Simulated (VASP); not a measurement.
All values below come from PBE GGA, VASP's PBE PAW potentials (set 64) (plane waves; VASP).

VASP ran on this input.

File POSCAR:
```
Ir
2.7072360
  0.0000000000   0.7196321266   0.6943557931
  0.7240502860   0.0000000000   0.6943557931
  0.7240502860   0.7196321266   0.0000000000
Ir
1
Direct
  0.0000000000   0.0000000000   0.0000000000
```

File KPOINTS:
```
kpoints
0
Gamma
15 15 15
```

### INCAR
```
GGA=PE   ! PBE
ALGO=Normal
ISMEAR=1   ! Methfessel-Paxton
NELM=100
ISIF=2
ENCUT=400   ! plane-wave cut-off (eV)
LREAL=.FALSE.   ! projection in real space or not
LMAXMIX=6
LCHARG=.FALSE.
EDIFF=1E-6
SIGMA=0.1   ! width (eV)
SYSTEM=Ir
PREC=Accurate
LASPH=.FALSE.   ! aspherical one-centre terms
LWAVE=.FALSE.
```

POTCAR, in this order: Ir (PBE.64 set). Program: vasp_std.

Unless said otherwise, spin-orbit coupling is left out, though it shifts the bands of the heavy elements here.

Task: Estimate the energy per atom (σ→0), pressure, band gap (on the k-mesh).

Result: 
```json
{
  "energy per atom (σ→0)": "-8.835 eV/atom",
  "band gap (on the k-mesh)": "none (metal, semimetal or under 0.01 eV)",
  "pressure": "4.24 GPa"
}
```

OSZICAR:
```
...
DAV:   5    -0.939668040639E+01   -0.15869E-04   -0.15868E-04 12208   0.672E-02    0.146E+01
DAV:   6    -0.892861669659E+01    0.46806E+00   -0.99100E-01  9776   0.137E+01    0.601E+00
DAV:   7    -0.884104290527E+01    0.87574E-01   -0.31682E-01 10912   0.725E+00    0.154E+00
DAV:   8    -0.883592114828E+01    0.51218E-02   -0.19331E-03  8992   0.672E-01    0.636E-01
DAV:   9    -0.883469802577E+01    0.12231E-02   -0.99883E-04 10824   0.513E-01    0.119E-02
DAV:  10    -0.883470394682E+01   -0.59211E-05   -0.48598E-06 11224   0.220E-02    0.642E-03
DAV:  11    -0.883470430170E+01   -0.35488E-06   -0.17050E-07  7104   0.426E-03
   1 F= -.88347043E+01 E0= -.88346430E+01  d E =-.183848E-03
```

The compound is Ir in the fcc structure. The cell was not relaxed at this level, and it is strained from cubic fcc to a face-centred orthorhombic lattice. The run is one of a series of settings (LASPH = .FALSE. against the base run), some of them coarse on purpose.
